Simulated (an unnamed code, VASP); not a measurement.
# TeMo2O3: VASP beside the unnamed code, part 2 of 2

Wanted: the spread between two codes on one cell, functional and k mesh. The cell is invented: As first built, before any earlier steps moved the atoms or strained the cell (in the runner's words): O for S, Te for Se in the Mo2SeS3 structure of space group P3m1. It may not be a known or stable phase. The two relaxations start from unlike cells of this crystal (the structure described is the unnamed code's start), so only their ends are compared.

VASP 6.6.1 and the unnamed code.

So far: Set-up; the unnamed code: relaxation of cell and atoms, PBE; VASP: relaxation of cell and atoms, PBE.

## (3) VASP: relaxation of cell and atoms, PBE (continued)

Level of this step: PBE, no spin polarisation; plane waves and PAW (Mo_sv, Te, O); invented cell (VASP).

Numbers of over 12 decimals in the logs are rounded to 6 here.

OUTCAR, selected parts (step 3):

```text
ion  position               nearest neighbor table
   1  0.333  0.667  0.738-   5 2.10   5 2.10   5 2.10   4 2.11   4 2.11   4 2.11
   2  0.000  0.000  0.288-   6 2.06   6 2.06   6 2.06   3 2.69   3 2.69   3 2.69
   3  0.333  0.667  0.114-   2 2.69   2 2.69   2 2.69
   4  0.000  0.000  0.839-   1 2.11   1 2.11   1 2.11
   5  0.000  0.000  0.639-   1 2.10   1 2.10   1 2.10
   6  0.333  0.667  0.382-   2 2.06   2 2.06   2 2.06

  LATTYP: Found a hexagonal cell.
 ALAT       =     3.0044416223
 C/A-ratio  =     3.9355637630

 Subroutine GETGRP returns: Found  6 space group operations
 (whereof  6 operations were pure point group operations)

The static configuration has the point symmetry C_3v.

 Found     20 irreducible k-points:

   k-points           NKPTS =     20   k-points in BZ     NKDIM =     20   number of bands    NBANDS=     32

   dimension x,y,z NGX =    24 NGY =   24 NGZ =   96
   dimension x,y,z NGXF=    48 NGYF=   48 NGZF=  192

   ENCUT  =  600.0 eV  44.10 Ry    6.64 a.u.   6.00  6.00 23.62*2*pi/ulx,y,z

   NELECT =      52.0000    total number of electrons

 k-points in reciprocal lattice and weights: Automatic mesh
   0.00000000  0.00000000  0.00000000       0.008
   0.12500000 -0.00000000  0.00000000       0.047
   0.25000000 -0.00000000  0.00000000       0.047
   0.37500000 -0.00000000  0.00000000       0.047
   0.50000000 -0.00000000  0.00000000       0.023
   0.12500000  0.12500000  0.00000000       0.047
   0.25000000  0.12500000  0.00000000       0.094
   0.37500000  0.12500000  0.00000000       0.094
   0.25000000  0.25000000  0.00000000       0.047
[...]
0.25000000  0.25000000  0.50000000       0.047
   0.37500000  0.25000000  0.50000000       0.047

 average (electrostatic) potential at core
       1 -76.6362       2 -74.9089       3 -87.8491       4 -69.6469       5 -69.5129
       6 -68.7967

 E-fermi :   7.1338

 k-point     1 :       0.0000    0.0000    0.0000
  band No.  band energies     occupation
    ...
     21       2.4903      2.00000
     22       4.2648      2.00000
     23       6.6799      2.00000
     24       6.6799      2.00000
     25       6.9707      2.00000
     26       7.3705      0.00000
     27       8.4057      0.00000
     28       8.4057      0.00000
     29       8.6080      0.00000
     30       8.6080      0.00000
    ...

 k-point     2 :       0.1250   -0.0000    0.0000
  band No.  band energies     occupation
    ...
     22       4.3604      2.00000
     23       6.1028      2.00000
     24       6.5158      2.00000
     25       6.5793      2.00000
     26       7.1140      1.64790
     27       8.3995      0.00000
     28       8.4045      0.00000
     29       8.7052      0.00000
     30       8.8954      0.00000
     31       9.6958      0.00000
    ...

 k-point     3 :       0.2500   -0.0000    0.0000
  band No.  band energies     occupation
    ...
     22       4.2339      2.00000
     23       4.4504      2.00000
     24       5.5960      2.00000
     25       6.4505      2.00000
     26       6.5846      2.00000
     27       8.3502      0.00000
     28       8.3683      0.00000
     29       8.5603      0.00000
     30       8.8694      0.00000
     31       9.5721      0.00000
    ...

  Total       -0.0222361     -0.0222361     -0.0172723     -0.0000000      0.0000000      0.0000000
  in kB       -0.3853097     -0.3853097     -0.2992966     -0.0000000      0.0000000      0.0000000
  external PRESSURE =      -0.3566387 kB  Pullay stress =       0.0000000 kB

  energy-cutoff  :      600.00
  volume of cell :       92.46
      direct lattice vectors                 reciprocal lattice vectors
     3.004891734  0.000000000  0.000000000     0.332790692  0.192136809  0.000000000
    -1.502445867  2.602312397 -0.000000000    -0.000000000  0.384273618  0.000000000
     0.000000000  0.000000000 11.824178731    -0.000000000  0.000000000  0.084572470

 POSITION                                       TOTAL-FORCE (eV/Angst)
 -----------------------------------------------------------------------------------
      0.00000      1.73488      8.72506         0.000000      0.000000     -0.000239
      1.50245      2.60231      3.40675         0.000000      0.000000     -0.003918
      0.00000      1.73488      1.34608         0.000000     -0.000000      0.003560
      3.00489      0.00000      9.92556         0.000000      0.000000      0.000188
      1.50245      2.60231      7.54967         0.000000      0.000000      0.004053
      0.00000      1.73488      4.51942        -0.000000     -0.000000     -0.003645
 -----------------------------------------------------------------------------------
    total drift:                               -0.000000     -0.001988     -0.000041

  FREE ENERGIE OF THE ION-ELECTRON SYSTEM (eV)
  ---------------------------------------------------
  free  energy   TOTEN  =       -47.0940274780 eV

  energy  without entropy=      -47.0912076234  energy(sigma->0) =      -47.09261755

 reached required accuracy - stopping structural energy minimisation

 total charge
# of ion       s       p       d       tot
------------------------------------------
    1        2.270   6.216   3.683  12.169
    2        2.274   6.220   3.938  12.432
    3        1.408   2.017   0.116   3.541
    4        1.574   3.371   0.000   4.945
    5        1.578   3.360   0.000   4.938
    6        1.575   3.387   0.000   4.962
--------------------------------------------------
tot         10.679  24.572   7.737  42.987

[... 3 further parts left out ...]
```

This run has no spin polarisation, so a moment on Mo, if there is one, isn't seen. The run keeps the 6 symmetry operations of its start, so it cannot find a distortion of lower symmetry.

## (4) Comparison

Known differences besides the potentials themselves: the data sets hold 62 valence electrons in the unnamed code (on its default PAW (the set named soft_2) files) and 52 in VASP; the cutoff is 420 eV in the unnamed code and 600 eV in VASP; the unnamed code adds a Pulay correction to the stress that steers its cell, VASP none. Total energies have different zeros and are not compared.

The two programs side by side:

```tsv
quantity	unnamed code	VASP	difference
volume (Å³)	95.09	92.46	+2.84 %
edge a after relaxation, in the typed setting (Å)	3.003	3.005	-0.07 %
edge c after relaxation, in the typed setting (Å)	12.178	11.824	+2.99 %
```

## (5) What came out

- difference in edge c after relaxation, in the typed setting (relaxation of cell and atoms, PBE): 3.0 %

The difference in edge c after relaxation, in the typed setting is 3.0 % (relaxation of cell and atoms, PBE), beyond the 1.2 % picked in this series as the mark of a large difference, as far as the stopping tolerances let one tell. The data sets hold unlike numbers of valence electrons (62 in the unnamed code and 52 in VASP), so part of the differences may come from the potentials. What causes the difference of the relaxation of cell and atoms, PBE pair stays open here. How closely two codes agree says nothing of how well the functional describes the real material.

What the underlying runs cost (cell relaxation, PBE, TeMo2O3, 6 atoms, k-mesh 8×8×2), on shared hosts:

| program | cutoff | hardware | wall time |
| --- | --- | --- | --- |
| VASP | 600 eV | 2 MPI ranks of AMD EPYC 9R45 (Zen 5) | not given |
| unnamed code | 420 eV | 2 threads of Arm Neoverse V2 | 37 s |

[Lines on the potential files, build, host, timing and source positions are cut from VASP's logs without a mark.]

[Logs are printed without paths, hosts, clocks, repeated set-up lines and the standing remarks that a program may print on its own settings, such as how far it seeks lower states.]

[Hosts, paths, dates, database ids (printed as entryN), source tags and the programs' standing remarks are cut or masked in the printed files.]

[VASP runs that did not converge can be left out without a line of their own.]
